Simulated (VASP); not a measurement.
# YAl3Ag (P6_3/mmc) in VASP: further runs

YAl3Ag is run at these levels: PBEsol; tasks: single point, relaxation of cell and atoms.

Program: VASP 6.6.1. These are calculated values, not measurements. Logs are shortened: lines on timing, memory, paths and dates and some standing lists are left out, and cuts for length are marked.

### 1 The cell of the first run

It takes space group P6_3/mmc (No. 194, hexagonal). The conventional cell has a = 6.339 Å, b = 6.339 Å, c = 5.636 Å, α = 90.00°, β = 90.00°, γ = 120.00°. Y (site symmetry -6m2) has 12 Al at 3.19 Å and 6 Ag at 3.92 Å within 4.2 Å. Al (site symmetry mm2) has 2 Ag at 2.58 Å and 2 Al at 2.60 Å and 4 Y at 3.19 Å within 3.4 Å. Ag (site symmetry -3m) has 6 Al at 2.58 Å and 2 Ag at 2.82 Å within 3.4 Å.

### 2 Single point, PBEsol

INCAR reads:

```
PREC = Accurate
ENCUT = 520
EDIFF = 1E-6
ISMEAR = 0
SIGMA = 0.1
LREAL = F
LASPH = T
NELM = 80
ALGO = Normal
ISIF = 2
LWAVE = F
LCHARG = F
GGA = PS
NBANDS = 42
```

KPOINTS reads:

```
Automatic mesh
0
Gamma
  3 3 4
```

POSCAR reads:

```
YAl3Ag
1.0
    6.3391548562      0.0000000000      0.0000000000
   -3.1695774281      5.4898691440      0.0000000000
    0.0000000000      0.0000000000      5.6359957821
Y Al Ag
2 6 2
Direct
    0.3333333333      0.6666666667      0.7500000000
    0.6666666667      0.3333333333      0.2500000000
    0.1965884727      0.3931769454      0.2500000000
    0.8034115273      0.1965884727      0.7500000000
    0.8034115273      0.6068230546      0.7500000000
    0.1965884727      0.8034115273      0.2500000000
    0.6068230546      0.8034115273      0.2500000000
    0.3931769454      0.1965884727      0.7500000000
    0.0000000000      0.0000000000      0.5000000000
    0.0000000000      0.0000000000      0.0000000000
```

Potentials or basis: VASP PAW PBE potentials, release 64 (Y_sv, Al, Ag).

Started as:

```sh
cat potpaw_PBE.64/Y_sv/POTCAR potpaw_PBE.64/Al/POTCAR potpaw_PBE.64/Ag/POTCAR > POTCAR
mpirun -np 1 vasp_std > vasp.out
```

OUTCAR:

```text
PREC = Accurate
   ENCUT = 520
   EDIFF = 1E-6
   ISMEAR = 0
   LREAL = F
   LASPH = T
   NELM = 80
   ISIF = 2
   GGA = PS

 ion  position               nearest neighbor table
   1  0.333  0.667  0.750-   5 3.19   8 3.19   4 3.19   4 3.19   5 3.19   8 3.19   6 3.19   6 3.19
                             7 3.19   7 3.19   3 3.19   3 3.19  10 3.92   9 3.92   9 3.92  10 3.92
   2  0.667  0.333  0.250-   3 3.19   7 3.19   6 3.19   6 3.19   3 3.19   7 3.19   4 3.19   4 3.19
                             8 3.19   8 3.19   5 3.19   5 3.19  10 3.92   9 3.92   9 3.92  10 3.92
   3  0.197  0.393  0.250-   9 2.58  10 2.58   6 2.60   7 2.60   2 3.19   2 3.19   1 3.19   1 3.19

   4  0.803  0.197  0.750-   9 2.58  10 2.58   8 2.60   5 2.60   1 3.19   1 3.19   2 3.19   2 3.19

   5  0.803  0.607  0.750-   9 2.58  10 2.58   4 2.60   8 2.60   1 3.19   1 3.19   2 3.19   2 3.19

   6  0.197  0.803  0.250-   9 2.58  10 2.58   7 2.60   3 2.60   2 3.19   2 3.19   1 3.19   1 3.19

   7  0.607  0.803  0.250-   9 2.58  10 2.58   6 2.60   3 2.60   2 3.19   2 3.19   1 3.19   1 3.19

   8  0.393  0.197  0.750-   9 2.58  10 2.58   4 2.60   5 2.60   1 3.19   1 3.19   2 3.19   2 3.19

   9  0.000  0.000  0.500-   4 2.58   6 2.58   7 2.58   8 2.58   5 2.58   3 2.58  10 2.82  10 2.82
                             1 3.92   2 3.92   2 3.92   1 3.92   2 3.92   1 3.92
  10  0.000  0.000  0.000-   4 2.58   6 2.58   7 2.58   8 2.58   5 2.58   3 2.58   9 2.82   9 2.82
                             1 3.92   2 3.92   2 3.92   1 3.92   2 3.92   1 3.92

  LATTYP: Found a hexagonal cell.
 ALAT       =     6.3391548562
 C/A-ratio  =     0.8890768423

  Lattice vectors:

 A1 = (   6.3391548562,   0.0000000000,   0.0000000000)
 A2 = (  -3.1695774281,   5.4898691440,   0.0000000000)
 A3 = (   0.0000000000,   0.0000000000,   5.6359957821)

Analysis of symmetry for initial positions (statically):
=====================================================================
 Subroutine PRICEL returns:
 Original cell was already a primitive cell.

 Routine SETGRP: Setting up the symmetry group for a
 hexagonal supercell.

 Subroutine GETGRP returns: Found 24 space group operations
 (whereof 12 operations were pure point group operations)
 out of a pool of 24 trial point group operations.

The static configuration has the point symmetry D_3d.
 The point group associated with its full space group is D_6h.

Analysis of symmetry for dynamics (positions and initial velocities):
=====================================================================
 Subroutine PRICEL returns:
 Original cell was already a primitive cell.

 Routine SETGRP: Setting up the symmetry group for a
 hexagonal supercell.

 Subroutine GETGRP returns: Found 24 space group operations
 (whereof 12 operations were pure point group operations)
 out of a pool of 24 trial point group operations.

The dynamic configuration has the point symmetry D_3d.
 The point group associated with its full space group is D_6h.

 Subroutine INISYM returns: Found 24 space group operations
 (whereof 12 operations are pure point group operations),
 and found     1 'primitive' translations

----------------------------------------------------------------------------------------

                                     Primitive cell

  volume of cell :     196.1390

  direct lattice vectors                    reciprocal lattice vectors
     6.339154856  0.000000000  0.000000000     0.157749735  0.091076852  0.000000000
    -3.169577428  5.489869144  0.000000000     0.000000000  0.182153704  0.000000000
     0.000000000  0.000000000  5.635995782     0.000000000  0.000000000  0.177430935

  length of vectors
     6.339154856  6.339154856  5.635995782     0.182153704  0.182153704  0.177430935

  position of ions in fractional coordinates (direct lattice)
     0.333333333  0.666666667  0.750000000
     0.666666667  0.333333333  0.250000000
     0.196588473  0.393176945  0.250000000
     0.803411527  0.196588473  0.750000000
     0.803411527  0.606823055  0.750000000
[... 52 lines left out ...]
   IMIX   =      4    mixing-type and parameters
     AMIX     =   0.40;   BMIX     =  1.00
     AMIX_MAG =   1.60;   BMIX_MAG =  1.00
  volume/ion in A,a.u.               =      19.61       132.36
  Fermi-wavevector in a.u.,A,eV,Ry     =   1.115195  2.107413 16.921013  1.243659
  Thomas-Fermi vector in A             =   2.251797
   LORBIT       =      0    0 simple, 1 ext, 2 COOP (PROOUT), +10 PAW based schemes
   GGA     = PS    functional components
   LHFCALC =     F    Hartree Fock is set to
   AEXX    =    0.0000 exact exchange contribution
   IVDW    =     0    specifies the selected vdW correction
   LEPSILON=     F    determine dielectric tensor
   LRPA    =     F    only Hartree local field effects (RPA)
 non-spin polarized calculation
 Gauss-broadening in eV      SIGMA  =   0.10
  energy-cutoff  :      520.00
  volume of cell :      196.14
 maximum number of plane-waves:      5307
 NGX is ok and might be reduce to    48
   NGX = 23   NGY = 23   NGZ = 21

 number of electron      61.9999985 magnetization

 Free energy of the ion-electron system (eV)
  ---------------------------------------------------
  ext. energy  EPLUGINS =         0.00000000
  ---------------------------------------------------
  free energy    TOTEN  =       -46.85609512 eV

  energy without entropy =      -46.82537068  energy(sigma->0) =      -46.84073290

 E-fermi :   6.3522     XC(G=0): -10.4353

 val. band max:        6.3383433620   @ k =   0.3333   0.3333   0.0000
 cond. band min:       6.4374219216   @ k =   0.0000   0.0000   0.2500
 fundamental gap:      0.0990785596
 Fermi energy:         6.3521982233

 k-point     1 :       0.0000    0.0000    0.0000
  band No.  band energies     occupation
      1     -36.0818      2.00000
      2     -36.0796      2.00000
      3     -16.1466      2.00000
      4     -16.1461      2.00000
      5     -16.1461      2.00000
      6     -16.1239      2.00000
[... 34 lines left out ...]
     41       9.9344      0.00000
     42      10.2508      0.00000
[... 319 lines left out ...]
      2     -36.0806      2.00000
      3     -16.1553      2.00000
      4     -16.1553      2.00000
      5     -16.1358      2.00000
      6     -16.1358      2.00000
[... 34 lines left out ...]
     41      10.1579      0.00000
     42      10.1587      0.00000

------------------------ aborting loop because EDIFF is reached ----------------------------------------

  FORCE on cell =-STRESS in cart. coord.  units (eV):
  Direction    XX          YY          ZZ          XY          YZ          ZX
  --------------------------------------------------------------------------------------
  -------------------------------------------------------------------------------------
  Total        0.0336922      0.0336922     -0.0687565      0.0000000      0.0000000      0.0000000
  in kB        0.2752178      0.2752178     -0.5616433      0.0000000      0.0000000      0.0000000
  external PRESSURE =      -0.0037359 kB  Pullay stress =       0.0000000 kB

 VOLUME and BASIS-vectors are now :
 -----------------------------------------------------------------------------
  energy-cutoff  :      520.00
  volume of cell :      196.14
      direct lattice vectors                 reciprocal lattice vectors
     6.339154856  0.000000000  0.000000000     0.157749735  0.091076852  0.000000000
    -3.169577428  5.489869144  0.000000000     0.000000000  0.182153704  0.000000000
     0.000000000  0.000000000  5.635995782     0.000000000  0.000000000  0.177430935

 POSITION                                       TOTAL-FORCE (eV/Angst)
 -----------------------------------------------------------------------------------
     -0.00000      3.65991      4.22700        -0.000000     -0.000000      0.000000
      3.16958      1.82996      1.40900         0.000000     -0.000000      0.000000
      0.00000      2.15849      1.40900         0.000000     -0.014557     -0.000000
      4.46985      1.07924      4.22700         0.012607     -0.007279     -0.000000
      3.16958      3.33138      4.22700        -0.000000      0.014557      0.000000
     -1.30027      4.41062      1.40900        -0.012607      0.007279      0.000000
      1.30027      4.41062      1.40900         0.012607      0.007279      0.000000
      1.86931      1.07924      4.22700        -0.012607     -0.007279      0.000000
      0.00000      0.00000      2.81800        -0.000000     -0.000000      0.000000
      0.00000      0.00000      0.00000         0.000000     -0.000000      0.000000
 -----------------------------------------------------------------------------------
    total drift:                               -0.000000      0.000000      0.000000

  FREE ENERGIE OF THE ION-ELECTRON SYSTEM (eV)
  ---------------------------------------------------
  free  energy   TOTEN  =       -46.8560951169 eV

  energy  without entropy=      -46.8253706793  energy(sigma->0) =      -46.84073290
```

It took 75 s on 1 thread of Intel Xeon Platinum 8488C (Sapphire Rapids), shared host; peak memory 0.34 GiB.

Results:

| Quantity | Value |
| --- | --- |
| Free energy | -46.8561 eV |
| Pressure | 0.0 GPa |
| Largest force | 0.015 eV/Å |
| Band gap on the k mesh | zero (bands 31 and 32 overlap by 1.93 eV) |

Forces in eV/Å, atoms in the order of the input:
```
Y    0.000  0.000  0.000
Y    0.000  0.000  0.000
Al   0.000 -0.015  0.000
Al   0.013 -0.007  0.000
Al   0.000  0.015  0.000
Al  -0.013  0.007  0.000
Al   0.013  0.007  0.000
Al  -0.013 -0.007  0.000
Ag   0.000  0.000  0.000
Ag   0.000  0.000  0.000
```

Stress tensor (GPa, compression positive):
```
 0.03  0.00  0.00
 0.00  0.03  0.00
 0.00  0.00 -0.06
```

Caveat: the k points lie up to 0.38 Å⁻¹ apart, too coarse for converged energies and pressures of a metal; the PAW data sets were made with another functional, which shifts forces and pressure a little.

### 3 Single point, PBEsol

This run uses another cell than the first one, of 19.71 Å³/atom.

INCAR reads:

```
SYSTEM = YAl3Ag
ALGO = Fast ; EDIFF = 1E-7
ENCUT = 520 ; GGA = PS
ISIF = 2 ; ISMEAR = 0
LASPH = .TRUE. ; LCHARG = .FALSE.
LREAL = .FALSE. ; LWAVE = .FALSE.
NBANDS = 42 ; NELM = 60
PREC = Accurate ; SIGMA = 0.1
```

KPOINTS reads:

```
k-points
0
G
  6 6 8
  0 0 0
```

POSCAR reads:

```
YAl3Ag
1.0
    6.3081160710      0.0000000000      0.0000000000
   -3.1540580355      5.4629887675      0.0000000000
    0.0000000000      0.0000000000      5.7194195064
Y Al Ag
2 6 2
Direct
    0.3333333333      0.6666666667      0.7500000000
    0.6666666667      0.3333333333      0.2500000000
    0.1973658794      0.3947317587      0.2500000000
    0.8026341206      0.1973658794      0.7500000000
    0.8026341206      0.6052682413      0.7500000000
    0.1973658794      0.8026341206      0.2500000000
    0.6052682413      0.8026341206      0.2500000000
    0.3947317587      0.1973658794      0.7500000000
    0.0000000000      0.0000000000      0.5000000000
    0.0000000000      0.0000000000      0.0000000000
```

Potentials or basis: VASP PAW PBE potentials, release 64 (Y_sv, Al, Ag).

Started as:

```sh
cat potpaw_PBE.64/Y_sv/POTCAR potpaw_PBE.64/Al/POTCAR potpaw_PBE.64/Ag/POTCAR > POTCAR
mpirun -np 1 vasp_std > vasp.out
```

Run time: 13 min. Hardware: 1 thread of Intel Xeon Platinum 8488C (Sapphire Rapids), shared host; peak memory 0.5 GiB.

The run converged. Its results:

```
Free energy            : -46.8990 eV
Pressure               : 0.0 GPa
Largest force          : 0.021 eV/Å
Band gap on the k mesh : zero (bands 31 and 32 overlap by 1.93 eV)
```

Forces on the atoms (eV/Å):
```
Y    0.000  0.000  0.000
Y    0.000  0.000  0.000
Al   0.000 -0.021  0.000
Al   0.019 -0.011  0.000
Al   0.000  0.021  0.000
Al  -0.019  0.011  0.000
Al   0.019  0.011  0.000
Al  -0.019 -0.011  0.000
Ag   0.000  0.000  0.000
Ag   0.000  0.000  0.000
```

Stress tensor (GPa, compression positive):
```
 0.02  0.00  0.00
 0.00  0.02  0.00
 0.00  0.00 -0.06
```

Levels at points of the mesh, in eV from the Fermi level:
| k point | band 27 | band 28 | band 29 | band 30 | band 31 | band 32 | band 33 | band 34 | band 35 | band 36 |
| --- | --- | --- | --- | --- | --- | --- | --- | --- | --- | --- |
| (0.00, 0.00, 0.00) | -2.66 | -0.61 | -0.61 | -0.42 | -0.42 | -0.12 | -0.12 | 1.31 | 1.31 | 1.33 |
| (0.50, 0.00, 0.00) | -2.27 | -1.79 | -1.71 | -1.17 | 0.29 | 0.60 | 1.03 | 1.18 | 1.85 | 1.86 |
| (0.00, 0.00, 0.50) | -1.64 | -1.64 | -1.64 | -1.64 | -1.44 | -1.44 | 1.63 | 1.63 | 2.20 | 2.20 |
| (0.50, 0.00, 0.50) | -0.85 | -0.85 | -0.73 | -0.73 | 0.15 | 0.15 | 1.25 | 1.25 | 1.82 | 1.82 |

Caveat: the PAW data sets were made with another functional, which shifts forces and pressure a little.

### 4 Relaxation of cell and atoms, PBEsol

This run uses another cell than the first one, of 20.11 Å³/atom.

INCAR reads:

```
SYSTEM = YAl3Ag
PREC     = Accurate       ! precision mode
ENCUT    = 600            ! plane-wave cutoff, eV
EDIFF    = 1E-6           ! SCF threshold, eV
ISMEAR   = 0              ! smearing method
SIGMA    = 0.1            ! smearing width, eV
LREAL    = .FALSE.        ! projectors in reciprocal space
LASPH    = .TRUE.         ! aspherical terms in the spheres
NELM     = 60             ! most SCF steps
ALGO     = Normal         ! electronic algorithm
ISIF     = 3              ! what is computed and relaxed
LWAVE    = .FALSE.        ! write WAVECAR
LCHARG   = .FALSE.        ! write CHGCAR
GGA      = PS             ! functional
IBRION   = 2              ! ionic algorithm
NSW      = 90             ! ionic steps
EDIFFG   = -0.04          ! ionic threshold
```

KPOINTS reads:

```
regular mesh
0
G
  3 3 4
  0 0 0
```

POSCAR reads:

```
YAl3Ag
1.0
    6.4776082150      0.0000000000      0.0000000000
   -3.2388041075      5.6097732699      0.0000000000
    0.0000000000      0.0000000000      5.5341555087
Y Al Ag
2 6 2
Direct
    0.3333333333      0.6666666667      0.7500000000
    0.6666666667      0.3333333333      0.2500000000
    0.1460000000      0.2919999999      0.2500000000
    0.8540000000      0.1460000000      0.7500000000
    0.8540000000      0.7080000001      0.7500000000
    0.1460000000      0.8540000000      0.2500000000
    0.7080000001      0.8540000000      0.2500000000
    0.2919999999      0.1460000000      0.7500000000
    0.0000000000      0.0000000000      0.5000000000
    0.0000000000      0.0000000000      0.0000000000
```

Started as:

```sh
cat potpaw_PBE.64/Y_sv/POTCAR potpaw_PBE.64/Al/POTCAR potpaw_PBE.64/Ag/POTCAR > POTCAR
mpirun -np 1 vasp_std > vasp.out
```

Wall time 26 min (1 thread of Intel Xeon Platinum 8488C (Sapphire Rapids), shared host); peak memory 0.49 GiB.

It converged, with:

```yaml
Free_energy: -46.8568 eV
Relaxed_volume: 19.58 Å³/atom
Relaxed_cell: a = 6.334 Å, b = 6.334 Å, c = 5.636 Å, α = 90.00°, β = 90.00°, γ = 120.00°
Space_group_after_relaxing_to_0.1_Å: P6_3/mmc (No. 194)
Energy_gained_by_relaxing: 1379.0 meV/atom
Ionic_steps: 16
Pressure_after_relaxing: 0.2 GPa
Largest_force_after_relaxing: 0.039 eV/Å
Band_gap_on_the_k_mesh: zero (bands 31 and 32 overlap by 1.92 eV)
```

Forces on the atoms (eV/Å):
```
Y    0.000  0.000  0.000
Y    0.000  0.000  0.000
Al   0.000  0.039  0.000
Al  -0.034  0.019  0.000
Al   0.000 -0.039  0.000
Al   0.034 -0.019  0.000
Al  -0.034 -0.019  0.000
Al   0.034  0.019  0.000
Ag   0.000  0.000  0.000
Ag   0.000  0.000  0.000
```

Stress tensor (GPa, compression positive):
```
0.19 0.00 0.00
0.00 0.19 0.00
0.00 0.00 0.10
```

Step by step:
| step | energy change (eV) | largest force (eV/Å) | pressure (GPa) | volume (Å³) |
| --- | --- | --- | --- | --- |
| 1 | 0.0000 | 9.1702 | 29.62 | 201.10 |
| 2 | -4.9843 | 0.0564 | -12.43 | 329.53 |
| 3 | -9.1504 | 1.5817 | -7.71 | 259.29 |
| 4 | -9.1851 | 1.7515 | -7.00 | 256.05 |
| 5 | -9.1910 | 1.9484 | -6.15 | 252.60 |
| 6 | -11.3029 | 1.9936 | -5.00 | 228.42 |
| 7 | -11.5187 | 1.9460 | 21.86 | 165.09 |
| 8 | -12.7956 | 1.9710 | -0.50 | 204.30 |
| 9 | -13.3739 | 0.9682 | 6.92 | 184.02 |
| 10 | -12.9110 | 2.5611 | 3.77 | 191.93 |
| 11 | -13.6101 | 0.3002 | 4.74 | 186.98 |
| 12 | -13.7220 | 0.1384 | -2.71 | 203.47 |
| 13 | -13.7842 | 0.0068 | -0.19 | 196.96 |
| 14 | -13.7842 | 0.0020 | -0.11 | 196.76 |
| 15 | -13.7883 | 0.0196 | 0.03 | 196.30 |
| 16 | -13.7896 | 0.0388 | 0.16 | 195.83 |

Final structure:
```
Y Al Ag
1.0
     6.33397    0.00000    0.00000
    -3.16699    5.48538    0.00000
     0.00000    0.00000    5.63628
Y Al Ag
2 6 2
Cartesian
  0.0000 3.6569 4.2272
  3.1670 1.8285 1.4091
  0.0000 2.1530 1.4091
  4.4694 1.0765 4.2272
  3.1670 3.3323 4.2272
  -1.3024 4.4089 1.4091
  1.3024 4.4089 1.4091
  1.8646 1.0765 4.2272
  0.0000 0.0000 2.8181
  0.0000 0.0000 0.0000
```

Levels at points of the mesh, in eV from the Fermi level:
| k point | band 28 | band 29 | band 30 | band 31 | band 32 | band 33 | band 34 | band 35 |
| --- | --- | --- | --- | --- | --- | --- | --- | --- |
| (0.00, 0.00, 0.00) | -0.44 | -0.44 | -0.25 | -0.25 | 0.17 | 0.17 | 1.49 | 1.60 |
| (0.00, 0.00, 0.50) | -1.47 | -1.47 | -1.47 | -1.22 | -1.22 | 1.87 | 1.87 | 2.46 |

Caveat: the k points lie up to 0.38 Å⁻¹ apart in the final cell, too coarse for converged energies and pressures of a metal; the PAW data sets were made with another functional, which shifts forces and pressure a little.

### 5 Overview

| task | cell | k mesh | cutoff (eV) | gap on the mesh (eV) | pressure (GPa) | largest force (eV/Å) |
| --- | --- | --- | --- | --- | --- | --- |
| single point | a = 6.339, b = 6.339, c = 5.636 Å, angles 90.0, 90.0, 120.0°, 10 atoms, atomic positions A | 3 × 3 × 4 | 520 | none | 0.0 | 0.01 |
| single point | a = 6.308, b = 6.308, c = 5.719 Å, angles 90.0, 90.0, 120.0°, 10 atoms, atomic positions B | 6 × 6 × 8 | 520 | none | 0.0 | 0.02 |
| relaxation of cell and atoms | relaxed from a = 6.478, b = 6.478, c = 5.534 Å, angles 90.0, 90.0, 120.0°, 10 atoms, atomic positions C | 3 × 3 × 4 | 600 | none | 0.2 | 0.04 |

Alike in all rows: level PBEsol; potentials or basis VASP PAW PBE potentials, release 64 (Y_sv, Al, Ag); no spin polarisation; smearing gaussian 0.1 eV.

Caveats: some runs use coarse meshes; the PAW data sets were made with another functional, which shifts forces and pressure a little.

Total energies depend on the potentials used, so only differences within one code and one set of settings carry meaning.

The gap in the log of VASP goes by the Fermi energy; the results here count the filled bands.